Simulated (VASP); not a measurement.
A convergence study with VASP on Mo (bcc): one setting is varied, all else stays as given below, so the limit is that of these other settings.

```xyz
1
Lattice="-1.5750 1.5750 1.5750 1.5750 -1.5750 1.5750 1.5750 1.5750 -1.5750" Properties=species:S:1:pos:R:3 pbc="T T T"
Mo     0.0000     0.0000     0.0000
```

All values below come from LDA (Ceperley-Alder, Perdew-Zunger), VASP's LDA PAW potentials (set 64) (plane waves; VASP). The tightest run used: 550 eV cut-off, 14×14×14 Γ-centred mesh, first-order Methfessel-Paxton smearing of 0.10 eV, potentials Mo_sv.

Problem. The settings run are NBANDS = 8; NBANDS = 9; NBANDS = 11; NBANDS = 15; NBANDS = 23; NBANDS = 39; NBANDS = 71; NBANDS = 135. From which on does the energy per atom stay within 0.001 eV/atom of the tightest run?

Solution. From NBANDS = 9 on: it is off by 0.0000 there and by no more than 0.001 in any finer run, while NBANDS = 8 is off by 0.0018.
| setting | E (eV/atom) | bands | difference judged (eV/atom) |
|---|---|---|---|
| NBANDS = 8 | -12.0987 | 8 | 0.0018 |
| NBANDS = 9 | -12.1005 | 9 | 0.0000 |
| NBANDS = 11 | -12.1005 | 11 | 0.0000 |
| NBANDS = 15 | -12.1005 | 15 | 0.0000 |
| NBANDS = 23 | -12.1005 | 23 | 0.0000 |
| NBANDS = 39 | -12.1005 | 39 | 0.0000 |
| NBANDS = 71 | -12.1005 | 71 | 0.0000 |
| NBANDS = 135 | -12.1005 | 135 | 0.0000 |

VASP warned of too few bands at NBANDS = 8; NBANDS = 9.

Left out are rungs that failed or repeat a setting and relaxations that didn't move; long series are thinned to 24 rows.

The compound is Mo in the bcc structure. The cell was not relaxed at this level.
